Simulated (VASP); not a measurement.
A cell of KCl (rock salt) near equilibrium:

```yaml
crystal:
  lattice:
    - [0.00000, 3.12560, 3.12560]
    - [3.12560, 0.00000, 3.12560]
    - [3.12560, 3.12560, 0.00000]
  atoms:
    - { symbol: K, position: [0.00000, 0.00000, 0.00000] }
    - { symbol: Cl, position: [0.50000, 0.50000, 0.50000] }
```

All values below come from PBEsol GGA, VASP's PBE PAW potentials (set 64) (plane waves; VASP 6.6.1).

| run | ΔE (meV/atom) | σxx | σyy | σzz | largest shear component, with its sign (GPa) | gap (eV) |
|---|---|---|---|---|---|---|
| as it is | 0.0 | -0.03 | -0.03 | -0.03 | 0.00 | 5.09 |
| after one change | 0.3 | 0.03 | 0.23 | 0.23 | 0.00 | 5.12 |
Stress is in GPa, positive when the cell is compressed; gaps are those on the k-mesh, and 0.00 means metallic.

Task: Name the change that produced these shifts.
(A) biaxial strain of +1.0 % in the xz plane
(B) biaxial strain of -0.5 % in the yz plane
(C) biaxial strain of +1.0 % in the xy plane

Result: B, biaxial strain of -0.5 % in the yz plane

The compound is KCl in the rock salt structure.
